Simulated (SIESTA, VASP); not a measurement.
VASP ran on this input.

File KPOINTS:
```
Automatic mesh
0
Gamma
2 2 2
0 0 0
```

File POSCAR:
```
ZrAl3
8.8210580
 -0.2316584927   0.2316584927   1.0000000000
  0.2316584927  -0.2316584927   1.0000000000
  0.2316584927   0.2316584927  -1.0000000000
Zr Al
2 6
Direct
  0.1187900000   0.1187900000   0.0000000000
  0.8812100000   0.8812100000   0.0000000000
  0.0000000000   0.5000000000   0.5000000000
  0.5000000000   0.0000000000   0.5000000000
  0.2500000000   0.7500000000   0.5000000000
  0.7500000000   0.2500000000   0.5000000000
  0.3747100000   0.3747100000   0.0000000000
  0.6252900000   0.6252900000   0.0000000000
```

INCAR:
```
! general
SYSTEM  = ZrAl3
PREC    = Accurate
ENCUT   = 300   ! plane-wave cut-off (eV)
LREAL   = .False.
LASPH   = .True.   ! aspherical one-centre terms

! electronic loop
EDIFF   = 1E-6
NELM    = 100
ALGO    = Normal
LMAXMIX = 4   ! l cut-off of mixed one-centre charges

! smearing
ISMEAR  = -1   ! Fermi-Dirac
SIGMA   = 0.1   ! width (eV)

! ions
ISIF    = 2

! output
LWAVE   = .False.
LCHARG  = .False.
```

POTCAR, in this order: Zr_sv Al (LDA.64 set). Program: vasp_std.

Translate it to SIESTA.

One input that does it (LDA PW92, numerical atomic orbitals DZP, PseudoDojo LDA standard norm-conserving potentials (rewritten from UPF to PSML)):
```
# files in the folder: Zr.psml Al.psml (PseudoDojo LDA standard)
SystemName  ZrAl3
SystemLabel ZrAl3

NumberOfAtoms                8
NumberOfSpecies              2
%block ChemicalSpeciesLabel
  1 40 Zr
  2 13 Al
%endblock ChemicalSpeciesLabel
LatticeConstant              1.0 Bohr
%block LatticeVectors
    -3.861604313    3.861604313   16.669383749
     3.861604313   -3.861604313   16.669383749
     3.861604313    3.861604313  -16.669383749
%endblock LatticeVectors
AtomicCoordinatesFormat      Fractional
%block AtomicCoordinatesAndAtomicSpecies
     0.118790000    0.118790000    0.000000000  1
     0.881210000    0.881210000    0.000000000  1
     0.000000000    0.500000000    0.500000000  2
     0.500000000    0.000000000    0.500000000  2
     0.250000000    0.750000000    0.500000000  2
     0.750000000    0.250000000    0.500000000  2
     0.374710000    0.374710000    0.000000000  2
     0.625290000    0.625290000    0.000000000  2
%endblock AtomicCoordinatesAndAtomicSpecies

XC.functional                LDA
XC.authors                   PW92
PAO.BasisSize                DZP
PAO.EnergyShift              0.005 Ry
MeshCutoff                   300 Ry
%block kgrid.MonkhorstPack
    2   0   0  0.0
    0   2   0  0.0
    0   0   2  0.0
%endblock kgrid.MonkhorstPack
OccupationFunction           FD
ElectronicTemperature        100.0 meV

MaxSCFIterations             150
SCF.Mixer.Method             Pulay
SCF.Mixer.Weight             0.2
SCF.Mixer.History            6
SCF.DM.Tolerance             1.0E-05
Diag.ParallelOverK           true
WriteForces                  true
```
The two runs describe the same crystal, functional and task. Each code takes its own potentials, basis and convergence tests.

VASP's LDA is the Perdew-Zunger fit; the other code's may be Perdew-Wang, which differs slightly.

The structure comes from a computed database's ZrAl3 entry; how it stands against other phases isn't given here. The cell was not relaxed at this level, and it may have been scaled.
